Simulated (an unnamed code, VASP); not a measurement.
# SiTe2 in two plane-wave programs

Wanted: the spread between two codes on one cell, functional and k mesh. The cell is taken from a series of runs on this material, whose earlier steps may have relaxed, scaled, displaced or heated it; both programs get it as it stands.

Calculated with the unnamed code; plane waves, with VASP 6.6.1 beside it; PBEsol.

**1. Starting point**

The cell holds 3 atoms: 1 Si and 2 Te. Cell: a = 3.814 Å, b = 3.758 Å, c = 30.424 Å, α = 90.0°, β = 90.0°, γ = 120.5°. Vacuum lies along c.

**2. The unnamed code: zone-centre phonons, PBEsol**

The unnamed code runs on its PAW soft_1 files.

Second derivatives magnify differences that forces hide, and they need a tight electronic threshold.

File input.yaml:

```yaml
crystal:
  lattice:
    - [3.8143980082, 0.0, 0.0]
    - [-1.9071990041, 3.2385937012, 0.0]
    - [0.0, 0.0, 30.424]
  atoms:
    - { symbol: Si, position: [0.0, 0.0, 0.328687878] }
    - { symbol: Te, position: [0.3351465977, 0.6702931954, 0.3815029068] }
    - { symbol: Te, position: [0.6648534023, 0.3297068046, 0.2758728492] }
  periodic: [true, true, false]
kpoints:
  mp_grid: { grid: [15, 15, 1] }
hamiltonian:
  xc: pbesol
  pseudopotentials: { kind: paw, paw: { folder: soft_1 }, xc_functional: pbe }
scf:
  occupations: { method: methfessel_paxton, width: 0.2 }
output:
  eigenvalues: true
phonons:
  method: dfpt
```

Run with:

```bash
$ dft run input.yaml --threads 8 --pin off --max-ram 16384MiB --backend cpu --events-out ev --progress --plain --runs-dir out
```

Numbers of over 12 decimals in the logs are rounded to 6 here.

Log:

```text
Warning: crystal.symmetry: narrowed to the stabiliser of the run's FFT grids — unitary ops 4 → 2. A phonons.method: dfpt run fills in the rows of the dynamical matrix that it does not solve by its symmetry operations, which is exact only for operations that map its FFT grids onto themselves: filled in by any other, the frequencies could depend on the order in which like atoms are typed, or, by more than the grids' own error, on where the crystal sits among the grids' points. Excluded: 2 operations. The run can therefore solve more perturbations, solve them on more k-points, or both, and cost more. [rest of the remark cut]
Engine: dft, aarch64-unknown-linux-gnu
Pseudopotentials: kind: paw
Pseudopotential: Si, paw, valence charge 4, recommended cutoff 420 eV (normal), soft_1/Si.paw
Pseudopotential: Te, paw, valence charge 16, recommended cutoff 420 eV (normal), soft_1/Te.paw
Functional definition: PBEsol
  exchange = pbesol_x
  correlation = pbesol_c
Crystal: 3 atoms, lattice volume = 375.836 Å³
Basis set: ecut = 420 eV, 7381 PW (Γ), exchange–correlation on 54×54×432 points (8 copies of the dense FFT grid, shifted against one another)
Bands: 22, of which v1, the nominal top of the filled ones, is band 18 counted from 1 (17 counted from 0)
Symmetry: 4 space group operations
k-points: 64 of 225 (irreducible under 2 space group operations, time reversal used)
Non-local potential: Si, projectors of the file, l = 0: 2, l = 1: 2, l = 2: 1
Non-local potential: Te, projectors of the file, l = 0: 2, l = 1: 2, l = 2: 2, l = 3: 1
PAW form: soft (Blöchl's): semilocal exchange-correlation on the pseudo side does not see the compensation charge
PAW frozen core: Si, regenerated for the run's functional, and the local potential with it (the file was generated under x = pbe(κ = 0.804, μ = 0.219515), c = pbe(β = 0.066725))
PAW frozen core: Te, regenerated for the run's functional, and the local potential with it (the file was generated under x = pbe(κ = 0.804, μ = 0.219515), c = pbe(β = 0.066725))
PAW one-centre angular grid: Si, 110 points (default); XC on 64 Gauss nodes
PAW one-centre angular grid: Te, 590 points (default); XC on 64 Gauss nodes
Initial density: superposition of atomic densities (neutral atoms: chi_scale 0, normalization atom)
Initial wavefunctions: pseudopotential atomic-orbital guess
Functional: x = pbesol(κ = 0.804, μ = 0.123457), c = pbesol(β = 0.046)
iter 1 solved again at ethr=1.46e-3 eV; its pass at ethr=3.10e-3 eV (dr2=5.26e-1 eV) is discarded
SCF iter   1: F=—  HF=-14424.669257 eV  |F-HF|=—  |Δ(HF+E_count)|=         —  Δρ=9.68e-3  dr2=5.37e-1  ethr=1.46e-3  ⟨swp⟩=1.6  Hψ=14081  notcnv=0
preconditioner: auto → LDOS  [metal: Δε(μ)=0.041 eV  Ē_g=8.518 eV  σ=0.200 eV  W_gap=0.17  n_scr=16 (ndim 8)  ℏωp=7.7 eV  f_vac=0.747  D(μ)=1.47/eV (n_scr^D=8)  β→1.0]
SCF iter   2: F=—  HF=-14424.589501 eV  |F-HF|=—  |Δ(HF+E_count)|=   7.98e-2  S|Δr|=    0.00e0  Δρ=3.48e-3  dr2=1.58e-1  ethr=1.46e-3  ⟨swp⟩=4.7  Hψ=3697  notcnv=0
SCF iter   3: F=—  HF=-14424.564141 eV  |F-HF|=—  |Δ(HF+E_count)|=   2.54e-2  S|Δr|=    0.00e0  Δρ=1.64e-3  dr2=2.29e-2  ethr=4.40e-4  ⟨swp⟩=3.8  Hψ=4083  notcnv=0
SCF iter   4: F=—  HF=-14424.558998 eV  |F-HF|=—  |Δ(HF+E_count)|=   5.14e-3  S|Δr|=    0.00e0  Δρ=2.66e-4  dr2=7.46e-4  ethr=6.35e-5  ⟨swp⟩=3.7  Hψ=3154  notcnv=0
SCF iter   5: F=—  HF=-14424.558875 eV  |F-HF|=—  |Δ(HF+E_count)|=   1.23e-4  S|Δr|=    0.00e0  Δρ=7.51e-5  dr2=3.98e-5  ethr=2.07e-6  ⟨swp⟩=3.9  Hψ=3190  notcnv=0
SCF iter   6: F=—  HF=-14424.558866 eV  |F-HF|=—  |Δ(HF+E_count)|=   9.01e-6  S|Δr|=    0.00e0  Δρ=1.28e-5  dr2=6.29e-7  ethr=1.11e-7  ⟨swp⟩=3.9  Hψ=3583  notcnv=0
SCF iter   7: F=—  HF=-14424.558912 eV  |F-HF|=—  |Δ(HF+E_count)|=   4.60e-5  S|Δr|=    0.00e0  Δρ=3.18e-6  dr2=4.28e-8  ethr=1.75e-9  ⟨swp⟩=3.1  Hψ=2981  notcnv=0
SCF iter   8: F=—  HF=-14424.558912 eV  |F-HF|=—  |Δ(HF+E_count)|=   6.20e-8  S|Δr|=    0.00e0  Δρ=7.00e-7  dr2=1.98e-9  ethr=1.19e-10  ⟨swp⟩=3.1  Hψ=3202  notcnv=0
SCF iter   9: F=—  HF=-14424.558912 eV  |F-HF|=—  |Δ(HF+E_count)|=   1.02e-8  S|Δr|=    0.00e0  Δρ=2.46e-7  dr2=2.33e-10  ethr=5.51e-12  ⟨swp⟩=3.6  Hψ=3522  notcnv=0
SCF iter  10: F=—  HF=-14424.558912 eV  |F-HF|=—  |Δ(HF+E_count)|=   1.47e-9  S|Δr|=    0.00e0  Δρ=5.09e-8  dr2=1.07e-11  ethr=1.00e-12  ⟨swp⟩=2.9  Hψ=2813  notcnv=0
SCF iter  11: F=-14424.558912 eV  HF=-14424.558912 eV  |F-HF|=4.55e-11  |Δ(HF+E_count)|=  5.35e-10  S|Δr|=    0.00e0  Δρ=9.31e-9  dr2=3.15e-13  ethr=1.00e-12  ⟨swp⟩=14.4  Hψ=10360  notcnv=0
SCF 1 converged in 11 iterations: F = -14424.558912 eV  dr2 = 3.15e-13
  greatest PAW one-centre occupation: 0.998 electrons in one spin orbital (limit 2), on the Te atom at site 2 (counted from 0), in its partial waves of l = 2
DFPT response loops at Γ: preconditioner auto → none (partly filled bands, converged f_vac=0.752); β = 0.50; Broyden in place of MSR1
SCF converged after 11 iterations
Stability not checked: this state was not tested for a lower state beside it, because cold or Methfessel-Paxton smearing, or corrected tetrahedra, fill the levels in a way that the test cannot read (fill_not_monotonic; see scf.lower_state_search)
Free energy (F): -14424.558912 eV
Harris-Foulkes:  -14424.558912 eV  (|F-HF|=4.55e-11)
Internal energy: -14424.558787 eV  (E = F + TS)
E sigma→0 (E₀):  -14424.558881 eV
Entropy (-TS):   -0.000124 eV (-0.041 meV/atom)
Fermi energy:    -4.951733 eV
--- Per-component energies (eV) ---
  E_band       = -991.977032
  E_kinetic    = 386.583251
  E_local      = -57998.622275  (includes V_loc(G=0)·N_el)
  E_nonlocal   = 157.913223
  E_hartree    = 28753.766722
  E_xc         = -299.099934
  E_vxc        = -251.777302  (∫ρ·V_xc dr)
  E_paw        = -9684.338569  (= ΣΔE_a)
  E_vpaw       = -793.607592  (= ΣTr[D̂ρ^β])
  E_aug_tail   = 0.000213  (compensation charges beyond the density's cutoff)
  E_ewald      = 24258.457398
  E_core_change = 0.781183  (= ΣΔE_core)
  E_smearing   = -0.000124  (= −TS)
  E_closure    = 0.000000  (closes the sum)
  Σ components = -14424.558912   (vs F -14424.558912, Δ=0.00e0)
--- Band table (eV; the first three rows and the last of 64) ---
  k-point 0: bands = [... 14 lower, -5.5980, -5.4114, -4.9843, -4.8588, -3.5536, -1.9193 (-1.9192°), -1.6688, -1.5353]
  k-point 1: bands = [... 14 lower, -6.0737, -5.8723, -5.2098, -4.8462, -3.1235, -1.9118 (-1.9118°), -1.6000, -1.3315]
  k-point 2: bands = [... 14 lower, -6.6753, -6.3435, -5.9801, -4.7740, -2.9842, -1.9299, -1.3689, -0.6977]
  k-point 63: bands = [... 14 lower, -8.8148, -7.9995, -6.9009, -5.7296, -3.6955, -1.7920, -0.3892, 0.2097]
  ° read free of the cell's end (the report's vacuum.weakly_bound_levels)
--- Phonons (Γ-DFPT): 9 representative perturbations + reference, on 64 of 225 k-points (Σ response iterations 33) ---
  ASR residual: 2.972e-5 → 0.000e0 eV/Å²; symmetrization residual: 1.029e-5 eV/Å²
  The last average, over the group as it would stand without the narrowing to the FFT grids, took up to 6.975e-7 eV/Å² of the zone centre's force constants
  ASR residual per site (eV/Å²): 2.97e-5 9.07e-6 1.01e-5
  Γ frequencies (cm⁻¹): 0.00 0.00 0.00 79.55 81.98 146.07 201.88 205.79 306.28
  non-analytic LO–TO correction: not included (Born effective charges unavailable; polar crystals: no LO–TO splitting at Γ)
```

Run time: 65 s. Hardware: 8 threads of Arm Neoverse V2, shared host; peak memory 2.1 GiB.

(Part 1 of 2 ends here.)

[Lines on the potential files, build, host, timing and source positions are cut from VASP's logs without a mark.]

[Logs are printed without paths, hosts, clocks, repeated set-up lines and the standing remarks that a program may print on its own settings, such as how far it seeks lower states.]

[Hosts, paths, dates, database ids (printed as entryN), source tags and the programs' standing remarks are cut or masked in the printed files.]

[VASP runs that did not converge can be left out without a line of their own.]
